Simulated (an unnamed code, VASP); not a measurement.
## Ga2SbAs (alpha-NaFeO2 type (invented)): VASP beside the unnamed code

Aim: how closely do two programs agree when they are given the same cell, functional and k mesh? The cell is generated by rule, not measured, and may not be a known phase. The cell is taken from a series of runs on this material, whose earlier steps may have relaxed, scaled, displaced or heated it; both programs get it as it stands.

Calculated with the unnamed code; plane waves, with VASP 6.6.1 beside it; PBEsol.

## (1) Set-up

It takes space group R-3m (No. 166, trigonal). Conventional cell: a = 3.847 Å, b = 3.847 Å, c = 18.845 Å, α = 90.00°, β = 90.00°, γ = 120.00°. Nearest to As lie 6 Ga at 2.72 Å. Sb has 6 Ga at 2.72 Å nearest. Nearest to Ga lie 3 As at 2.72 Å and 3 Sb at 2.72 Å. Farther neighbours are not listed.

As a file:

```cif
data_structure
_symmetry_space_group_name_H-M 'P 1'
_symmetry_Int_Tables_number 1
_cell_length_a 6.6626
_cell_length_b 6.6626
_cell_length_c 6.6626
_cell_angle_alpha 33.557
_cell_angle_beta 33.557
_cell_angle_gamma 33.557
_cell_volume 80.49
loop_
_atom_site_label
_atom_site_type_symbol
_atom_site_fract_x
_atom_site_fract_y
_atom_site_fract_z
_atom_site_occupancy
As1 As 0.00000 0.00000 0.00000 1
Sb2 Sb 0.50000 0.50000 0.50000 1
Ga3 Ga 0.25000 0.25000 0.25000 1
Ga4 Ga 0.75000 0.75000 0.75000 1
```

## (2) VASP: single point, PBEsol

With cell and atoms fixed, the geometry can't cause a difference; cores, projectors, grids and the points listed under the comparison can.

Lines of VASP's logs that name or quote its potential files are left out.

Contents of INCAR:

```
SYSTEM = Ga2SbAs
PREC = Accurate
ENCUT = 520
EDIFF = 1E-7
ISMEAR = 0
SIGMA = 0.1
LREAL = .FALSE.
LASPH = .TRUE.
NELM = 100
ALGO = Normal
ISIF = 2
LWAVE = .FALSE.
LCHARG = .TRUE.
GGA = PS
LELF = .TRUE.
LVHAR = .TRUE.
NBANDS = 26
```

Contents of POSCAR:

```
Ga2SbAs
1.0
    1.9233300000      1.1104350000      6.2815710000
   -1.9233300000      1.1104350000      6.2815710000
    0.0000000000     -2.2208710000      6.2815710000
As Sb Ga
1 1 2
Direct
    1.0000000000      0.0000000000      0.0000000000
    0.5000000000      0.5000000000      0.5000000000
    0.2500000000      0.2500000000      0.2500000000
    0.7500000000      0.7500000000      0.7500000000
```

Contents of KPOINTS:

```
regular mesh
0
G
  6 6 6
  0 0 0
```

PAW data sets: As, Sb and Ga_d (PBE family, release 64).

Run with:

```
mpirun -np 1 vasp_std > vasp.out
```

Numbers of over 12 decimals in the logs are rounded to 6 here.

Output:

```text
[banner, memory and clock lines left out]
POSCAR found type information on POSCAR AsSbGa
 POSCAR found :  3 types and       4 ions
|                                                                             |
|                                                                             |
|     You enforced a specific xc type in the INCAR file but a different       |
|     [... a line on the potential file left out ...]
|     I HOPE YOU KNOW WHAT YOU ARE DOING!                                     |
|                                                                             |

 LDA part: xc-table for (Slater+PW92), standard interpolation
 POSCAR, INCAR and KPOINTS ok, starting setup
 FFT: planning ... GRIDC
 FFT: planning ... GRID_SOFT
 FFT: planning ... GRID
 WAVECAR not read
 entering main loop
N       E                     dE             d eps       ncg     rms          rms(c)
DAV:   1     0.227192585237E+03    0.22719E+03   -0.16729E+04  1686   0.200E+03
DAV:   2     0.785958687167E+01   -0.21933E+03   -0.21274E+03  1848   0.431E+02
DAV:   3    -0.156445677875E+02   -0.23504E+02   -0.23104E+02  1990   0.113E+02
DAV:   4    -0.163337697079E+02   -0.68920E+00   -0.68351E+00  1962   0.196E+01
DAV:   5    -0.163491215304E+02   -0.15352E-01   -0.15338E-01  2164   0.295E+00    0.388E+00
DAV:   6    -0.162058524057E+02    0.14327E+00   -0.34159E-01  2202   0.846E+00    0.234E+00
DAV:   7    -0.161955809099E+02    0.10271E-01   -0.65031E-02  2050   0.180E+00    0.801E-01
DAV:   8    -0.161930280783E+02    0.25528E-02   -0.63295E-03  1992   0.683E-01    0.173E-01
DAV:   9    -0.161928554537E+02    0.17262E-03   -0.50698E-04  2432   0.152E-01    0.612E-02
DAV:  10    -0.161928611218E+02   -0.56681E-05   -0.82106E-05  2012   0.488E-02    0.179E-02
DAV:  11    -0.161928627673E+02   -0.16455E-05   -0.18681E-05  2224   0.491E-02    0.655E-03
DAV:  12    -0.161928618559E+02    0.91137E-06   -0.34357E-06  2134   0.222E-02    0.233E-03
DAV:  13    -0.161928620133E+02   -0.15742E-06   -0.29286E-07  1582   0.358E-03    0.696E-04
DAV:  14    -0.161928618900E+02    0.12333E-06   -0.31861E-08  1026   0.130E-03    0.311E-04
DAV:  15    -0.161928619188E+02   -0.28779E-07   -0.65575E-09  1000   0.713E-04
   1 F= -.16192862E+02 E0= -.16185103E+02  d E =-.155174E-01
```

From OUTCAR (step 2):

```text
 ion  position               nearest neighbor table
   1  0.000  0.000  0.000-   4 2.72   4 2.72   3 2.72   3 2.72   4 2.72   3 2.72
   2  0.500  0.500  0.500-   3 2.72   3 2.72   4 2.72   4 2.72   3 2.72   4 2.72
   3  0.250  0.250  0.250-   1 2.72   1 2.72   2 2.72   2 2.72   1 2.72   2 2.72
   4  0.750  0.750  0.750-   2 2.72   2 2.72   1 2.72   1 2.72   2 2.72   1 2.72

----------------------------------------------------------------------------------------

  volume of cell :      80.4946

  direct lattice vectors                    reciprocal lattice vectors
     1.923330000  1.110435000  6.281571000     0.259965789  0.150091286  0.053065289
    -1.923330000  1.110435000  6.281571000    -0.259965789  0.150091286  0.053065289
     0.000000000 -2.220871000  6.281571000     0.000000000 -0.300182571  0.053065266

 Following reciprocal coordinates:
            Coordinates               Weight
  0.000000  0.000000  0.000000      1.000000
  0.166667  0.000000  0.000000      6.000000
  0.333333 -0.000000  0.000000      6.000000
  0.500000  0.000000  0.000000      3.000000
  0.166667  0.166667  0.000000      6.000000
  0.333333  0.166667  0.000000     12.000000
  0.500000  0.166667  0.000000     12.000000
 -0.333333  0.166667  0.000000     12.000000
 -0.166667  0.166667  0.000000      6.000000
  0.333333  0.333333  0.000000      6.000000
  0.500000  0.333333  0.000000     12.000000
 -0.333333  0.333333  0.000000      6.000000
  0.500000  0.500000  0.000000      3.000000
  0.166667  0.166667  0.166667      2.000000
  0.333333  0.166667  0.166667      6.000000
  0.500000  0.166667  0.166667      6.000000
 -0.333333  0.166667  0.166667      6.000000
 -0.166667  0.166667  0.166667      6.000000
  0.333333  0.333333  0.166667      6.000000
  0.500000  0.333333  0.166667     12.000000
 -0.333333  0.333333  0.166667     12.000000
[...]
band No.  band energies     occupation
      1      -8.3440      2.00000
      2      -8.2811      2.00000
      3      -8.2380      2.00000
      4      -8.2101      2.00000
      5      -8.2060      2.00000
      6      -8.1964      2.00000
      7      -8.1718      2.00000
      8      -8.1627      2.00000
      9      -8.1593      2.00000
     10      -8.1551      2.00000
     11      -3.9373      2.00000
     12      -3.0686      2.00000
     13      -0.7539      2.00000
     14       0.9080      2.00000
     15       2.3067      2.00000
     16       4.4023      2.00000
     17       4.7041      2.00000
     18       5.5122      2.00000
     19       5.6901      2.00000
     20       7.3233      0.00000
     21      10.9519      0.00000
     22      11.1934      0.00000
     23      11.9629      0.00000
     24      13.4258      0.00000
     25      14.4697      0.00000
     26      14.4724      0.00000

 k-point    18 :      -0.1667    0.1667    0.1667
  band No.  band energies     occupation
      1      -8.3327      2.00000
      2      -8.2513      2.00000
      3      -8.2336      2.00000
      4      -8.2188      2.00000
      5      -8.1996      2.00000
      6      -8.1975      2.00000
      7      -8.1763      2.00000
      8      -8.1722      2.00000
      9      -8.1648      2.00000
     10      -8.1562      2.00000
     11      -5.1044      2.00000
     12      -2.9466      2.00000
     13       0.1738      2.00000
     14       1.1036      2.00000
     15       1.8239      2.00000
     16       4.6987      2.00000
     17       6.0708      2.00000
     18       6.0948      2.00000
     19       6.6464      1.49658
     20       8.6499      0.00000
     21      10.4216      0.00000
     22      11.2761      0.00000
     23      11.8683      0.00000
     24      12.6485      0.00000
     25      13.5223      0.00000
     26      13.8014      0.00000

 k-point    19 :       0.3333    0.3333    0.1667
  band No.  band energies     occupation
      1      -8.2811      2.00000
      2      -8.2350      2.00000
      3      -8.2259      2.00000
      4      -8.2258      2.00000
      5      -8.1973      2.00000
      6      -8.1942      2.00000
      7      -8.1853      2.00000
      8      -8.1816      2.00000
      9      -8.1735      2.00000
     10      -8.1642      2.00000
     11      -5.8348      2.00000
     12      -4.3770      2.00000
     13       0.2992      2.00000
     14       3.1063      2.00000
     15       5.2505      2.00000
     16       5.4383      2.00000
     17       5.7323      2.00000
     18       7.1273      0.00000
     19       7.2640      0.00000
     20       9.6841      0.00000
     21      10.7569      0.00000
     22      11.0622      0.00000
     23      12.0273      0.00000
     24      12.0393      0.00000
     25      12.9472      0.00000
     26      13.4641      0.00000

 k-point    20 :       0.5000    0.3333    0.1667
  band No.  band energies     occupation
      1      -8.3030      2.00000
      2      -8.2738      2.00000
      3      -8.2257      2.00000
      4      -8.2193      2.00000
      5      -8.1993      2.00000
      6      -8.1969      2.00000
      7      -8.1761      2.00000
      8      -8.1712      2.00000
      9      -8.1693      2.00000
     10      -8.1622      2.00000
     11      -5.0542      2.00000
     12      -3.9726      2.00000
     13       0.6881      2.00000
     14       1.8056      2.00000
     15       3.3558      2.00000
     16       4.3923      2.00000
     17       5.3765      2.00000
     18       5.6860      2.00000
     19       7.2211      0.00000
     20       7.8653      0.00000
     21      11.1158      0.00000
     22      11.8136      0.00000
     23      12.2741      0.00000
     24      12.6403      0.00000
     25      12.8248      0.00000
     26      13.6451      0.00000

 [... further k-points ...]

------------------------ aborting loop because EDIFF is reached ----------------------------------------

  FORCE on cell =-STRESS in cart. coord.  units (eV):
  Direction    XX          YY          ZZ          XY          YZ          ZX
  --------------------------------------------------------------------------------------
  augment   223.93677   223.93683   223.91034    -0.00000    -0.00001     0.00000
  -------------------------------------------------------------------------------------
  Total        1.7571495      1.7571503      2.0725787      0.0000000     -0.0000001      0.0000000
  in kB       34.9745955     34.9746107     41.2529505      0.0000000     -0.0000022      0.0000000
  external PRESSURE =      37.0673856 kB  Pullay stress =       0.0000000 kB

 VOLUME and BASIS-vectors are now :
 -----------------------------------------------------------------------------
  energy-cutoff  :      520.00
  volume of cell :       80.49
      direct lattice vectors                 reciprocal lattice vectors
     1.923330000  1.110435000  6.281571000     0.259965789  0.150091286  0.053065289
    -1.923330000  1.110435000  6.281571000    -0.259965789  0.150091286  0.053065289
     0.000000000 -2.220871000  6.281571000     0.000000000 -0.300182571  0.053065266

 POSITION                                       TOTAL-FORCE (eV/Angst)
 -----------------------------------------------------------------------------------
      0.00000      0.00000      0.00000        -0.000000      0.000000      0.000000
      0.00000     -0.00000      9.42236         0.000000      0.000000      0.000000
      0.00000     -0.00000      4.71118        -0.000000     -0.000000      1.230306
      0.00000     -0.00000     14.13353        -0.000000      0.000000     -1.230306
 -----------------------------------------------------------------------------------
    total drift:                                0.000000      0.000000     -0.000000

  FREE ENERGIE OF THE ION-ELECTRON SYSTEM (eV)
  ---------------------------------------------------
  free  energy   TOTEN  =       -16.1928619188 eV

  energy  without entropy=      -16.1773445032  energy(sigma->0) =      -16.18510321

[... 4 further parts left out ...]
```

The run ends at a pressure of 3.71 GPa, with forces up to 1.2 eV/Å.

## (3) the unnamed code: single point, PBEsol

The unnamed code runs on its default PAW (the set named soft_2) files.

The same cell, functional, mesh and smearing now go to the unnamed code, which takes its cutoff from its data sets.

Contents of input.yaml:

```yaml
crystal:
  lattice:
    - [1.92333, 1.110435, 6.281571]
    - [-1.92333, 1.110435, 6.281571]
    - [0.0, -2.220871, 6.281571]
  atoms:
    - { symbol: As, position: [1.0, 0.0, 0.0] }
    - { symbol: Sb, position: [0.5, 0.5, 0.5] }
    - { symbol: Ga, position: [0.25, 0.25, 0.25] }
    - { symbol: Ga, position: [0.75, 0.75, 0.75] }
kpoints:
  mp_grid: { grid: [6, 6, 6] }
hamiltonian:
  xc: pbesol
scf:
  occupations: { method: gaussian, width: 0.1 }
output:
  forces: true
  stress: true
  eigenvalues: true
```

Run with:

```
dft run input.yaml --threads 2 --pin off --max-ram 5120MiB --backend cpu --events-out ev --progress --plain --runs-dir out
```

Output:

```text
basis.fft_grid_basis auto: the FFT boxes are laid along the combinations [[1, 0, -1], [0, 1, -1], [0, 0, 1]] of the cell's own vectors, 3.847, 3.847 and 6.663 Å long. The dense box has 27×27×45 points. Along the cell's own vectors, as sized, it would have 45×45×45, 2.78 times as many. Of the 12 symmetry operations that the crystal satisfies within crystal.symmetry.tolerance (time reversal apart; of a slab, those that [...]
Engine: dft, aarch64-unknown-linux-gnu
Pseudopotentials: kind: paw
Pseudopotential: As, paw, valence charge 15, recommended cutoff 420 eV (normal), As.paw
Pseudopotential: Sb, paw, valence charge 15, recommended cutoff 420 eV (normal), Sb.paw
Pseudopotential: Ga, paw, valence charge 13, recommended cutoff 420 eV (normal), Ga.paw
Functional definition: PBEsol
  exchange = pbesol_x
  correlation = pbesol_c
Crystal: 4 atoms, lattice volume = 80.495 Å³
Basis set: ecut = 420 eV, 1527 PW (Γ), FFT grids on a1−a3, a2−a3, a3, exchange–correlation on 54×54×90 points (8 copies of the dense FFT grid, shifted against one another)
Bands: 34, of which v1, the nominal top of the filled ones, is band 28 counted from 1 (27 counted from 0)
Symmetry: 12 space group operations
Space group: R-3m (ITA 166), of the structure as read, at distance tolerance 4.3e-5 Å
k-points: 32 of 216
Non-local potential: As, projectors of the file, l = 0: 2, l = 1: 2, l = 2: 3, l = 3: 1
Non-local potential: Sb, projectors of the file, l = 0: 2, l = 1: 2, l = 2: 2, l = 3: 2
Non-local potential: Ga, projectors of the file, l = 0: 2, l = 1: 2, l = 2: 3, l = 3: 1
PAW form: soft (Blöchl's): semilocal exchange-correlation on the pseudo side does not see the compensation charge
PAW frozen core: As, regenerated for the run's functional, and the local potential with it (the file was generated under x = pbe(κ = 0.804, μ = 0.219515), c = pbe(β = 0.066725))
PAW frozen core: Sb, regenerated for the run's functional, and the local potential with it (the file was generated under x = pbe(κ = 0.804, μ = 0.219515), c = pbe(β = 0.066725))
PAW frozen core: Ga, regenerated for the run's functional, and the local potential with it (the file was generated under x = pbe(κ = 0.804, μ = 0.219515), c = pbe(β = 0.066725))
PAW one-centre angular grid: As, 590 points (default); XC on 64 Gauss nodes
PAW one-centre angular grid: Sb, 590 points (default); XC on 64 Gauss nodes
PAW one-centre angular grid: Ga, 590 points (default); XC on 64 Gauss nodes
Initial density: superposition of atomic densities (neutral atoms: chi_scale 0, normalization atom), corrected by the library's trained network
Initial wavefunctions: pseudopotential atomic-orbital guess
Functional: x = pbesol(κ = 0.804, μ = 0.123457), c = pbesol(β = 0.046)
SCF iter   1: F=—  HF=-18707.345027 eV  |F-HF|=—  |Δ(HF+E_count)|=         —  Δρ=3.58e-3  dr2=9.04e-3  ethr=1.77e-3  ⟨swp⟩=6.0  Hψ=4319  notcnv=0
preconditioner: auto → Kerker (q_TF=auto, 2.568 Å⁻¹)  [metal: Δε(μ)=0.014 eV  Ē_g=14.298 eV  σ=0.100 eV  W_gap=0.08  n_scr=28 (ndim 8)  ℏωp=24.8 eV  f_vac=0.000  D(μ)=3.11/eV (n_scr^D=28)]
SCF iter   2: F=—  HF=-18707.339802 eV  |F-HF|=—  |Δ(HF+E_count)|=   5.23e-3  Δρ=2.25e-3  dr2=3.86e-3  ethr=1.61e-5  ⟨swp⟩=2.9  Hψ=2432  notcnv=0
SCF iter   3: F=—  HF=-18707.338992 eV  |F-HF|=—  |Δ(HF+E_count)|=   8.10e-4  Δρ=5.54e-4  dr2=2.83e-4  ethr=6.89e-6  ⟨swp⟩=2.0  Hψ=1777  notcnv=0
SCF iter   4: F=—  HF=-18707.338885 eV  |F-HF|=—  |Δ(HF+E_count)|=   1.06e-4  Δρ=2.70e-4  dr2=7.51e-5  ethr=5.05e-7  ⟨swp⟩=2.0  Hψ=1939  notcnv=0
SCF iter   5: F=—  HF=-18707.338885 eV  |F-HF|=—  |Δ(HF+E_count)|=   5.98e-7  Δρ=1.69e-4  dr2=2.32e-5  ethr=1.34e-7  ⟨swp⟩=2.0  Hψ=1756  notcnv=0
SCF iter   6: F=—  HF=-18707.338883 eV  |F-HF|=—  |Δ(HF+E_count)|=   2.12e-6  Δρ=5.42e-5  dr2=2.58e-6  ethr=4.15e-8  ⟨swp⟩=2.0  Hψ=1619  notcnv=0
SCF iter   7: F=—  HF=-18707.338882 eV  |F-HF|=—  |Δ(HF+E_count)|=   9.07e-7  Δρ=2.36e-5  dr2=3.89e-7  ethr=4.61e-9  ⟨swp⟩=2.0  Hψ=1616  notcnv=0
SCF iter   8: F=—  HF=-18707.338882 eV  |F-HF|=—  |Δ(HF+E_count)|=   4.32e-8  Δρ=1.52e-5  dr2=1.07e-7  ethr=1.79e-10  ⟨swp⟩=8.8  Hψ=5208  notcnv=0
SCF iter   9: F=-18707.338882 eV  HF=-18707.338882 eV  |F-HF|=2.63e-8  |Δ(HF+E_count)|=   3.89e-8  Δρ=5.87e-6  dr2=1.72e-8  ethr=1.79e-10  ⟨swp⟩=4.0  Hψ=3792  notcnv=0
SCF 1 converged in 9 iterations: F = -18707.338882 eV  dr2 = 1.72e-8
  greatest PAW one-centre occupation: 0.999 electrons in one spin orbital (limit 2), on the As atom at site 0 (counted from 0), in its partial waves of l = 2
SCF converged after 9 iterations
Free energy (F): -18707.338882 eV
Harris-Foulkes:  -18707.338882 eV  (|F-HF|=2.63e-8)
Internal energy: -18707.323288 eV  (E = F + TS)
E sigma→0 (E₀):  -18707.331085 eV
Entropy (-TS):   -0.015593 eV (-3.898 meV/atom)
Fermi energy:    11.101015 eV
--- Per-component energies (eV) ---
  E_band       = -404.865539
  E_kinetic    = 544.872107
  E_local      = -6580.381698  (includes V_loc(G=0)·N_el)
  E_nonlocal   = 545.860685
  E_hartree    = 3230.304532
  E_xc         = -355.585063
  E_vxc        = -295.035118  (∫ρ·V_xc dr)
  E_paw        = -10188.832445  (= ΣΔE_a)
  E_vpaw       = -1080.802630  (= ΣTr[D̂ρ^β])
  E_aug_tail   = -0.000212  (compensation charges beyond the density's cutoff)
  E_ewald      = -5906.585436
  E_core_change = 3.024241  (= ΣΔE_core)
  E_smearing   = -0.015593  (= −TS)
  E_closure    = -0.000000  (closes the sum)
  Σ components = -18707.338882   (vs F -18707.338882, Δ=0.00e0)
--- Forces (eV/Å), atoms counted from 1 ---
  atom   1  As    -0.00000000     0.00000000     0.00000000
  atom   2  Sb    -0.00000000     0.00000000    -0.00000000
  atom   3  Ga     0.00000000    -0.00000003     1.22255456
  atom   4  Ga    -0.00000000     0.00000003    -1.22255456
  max |Σ_I F_I| component: 2.22e-16 eV/Å
--- Stress (GPa, compression-positive) ---
        3.283961      -0.000000       0.000000
       -0.000000       3.283961      -0.000000
        0.000000      -0.000000       3.923313
  P = ⅓ Tr σ = 3.4971 GPa (34.971 kbar)
--- Band table (eV; the first three rows and the last of 32) ---
  k-point 0: bands = [... 24 lower, 11.0421, 11.1375, 11.3941, 11.6197, 11.6197, 13.5870, 13.5870, 14.1367, ... 2 higher]
  k-point 1: bands = [... 24 lower, 8.7870, 10.4549, 10.7203, 10.8893, 12.1484, 13.8486, 15.0004, 15.2388, ... 2 higher]
  k-point 2: bands = [... 24 lower, 6.4493, 9.6108, 9.7912, 10.0926, 11.0921, 11.6626, 16.1418, 16.6120, ... 2 higher]
  k-point 31: bands = [... 24 lower, 10.9783, 10.9783, 11.4214, 11.4214, 13.4698, 14.2029, 15.1608, 15.1608, ... 2 higher]
```

Elapsed: 6.2 s, on 2 threads of Arm Neoverse N1, shared host; peak memory 0.41 GiB.

The column dr2 measures how far the density is from self-consistency, as an energy; F and HF (Harris–Foulkes) agree once it is small.

The run ends at a pressure of 3.50 GPa, with forces up to 1.2 eV/Å.

## (4) Comparison

Known differences besides the potentials themselves: the data sets hold 56 valence electrons in the unnamed code (on its default PAW (the set named soft_2) files) and 36 in VASP; the cutoff is 420 eV in the unnamed code and 520 eV in VASP; the unnamed code makes its cores anew for this functional, VASP keeps those of its PBE data sets. Total energies have different zeros and are not compared.

Compared:

| quantity | unnamed code | VASP | difference |
| --- | --- | --- | --- |
| pressure (GPa) | 3.50 | 3.71 | -0.21 |

Forces (eV/Å; atoms numbered as in POSCAR):

| atom | unnamed code x, y, z | VASP x, y, z |
| --- | --- | --- |
| As1 | 0.000, 0.000, 0.000 | 0.000, 0.000, 0.000 |
| Sb2 | 0.000, 0.000, 0.000 | 0.000, 0.000, 0.000 |
| Ga3 | 0.000, 0.000, 1.223 | 0.000, 0.000, 1.230 |
| Ga4 | 0.000, 0.000, -1.223 | 0.000, 0.000, -1.230 |

The forces differ by 3.2 meV/Å r.m.s., which is 0.6 % of the r.m.s. force of 0.502 eV/Å (both taken over all components).

## (5) Outcome

| Item | Value |
| --- | --- |
| r.m.s. force difference (single point, PBEsol) | 0.63 % of the r.m.s. force |

In words: The r.m.s. force difference is 0.63 % of the r.m.s. force (single point, PBEsol), within the 3 % picked in this series as the mark of a large difference. The data sets hold unlike numbers of valence electrons (56 in the unnamed code and 36 in VASP), so part of the differences may come from the potentials. Such differences can come from data sets, numerical settings and the points named under the comparisons, not from the functional's error against experiment.

[Lines on the potential files, build, host, timing and source positions are cut from VASP's logs without a mark.]

[Logs are printed without paths, hosts, clocks, repeated set-up lines and the standing remarks that a program may print on its own settings, such as how far it seeks lower states.]

[Hosts, paths, dates, database ids (printed as entryN), source tags and the programs' standing remarks are cut or masked in the printed files.]

[VASP runs that did not converge can be left out without a line of their own.]
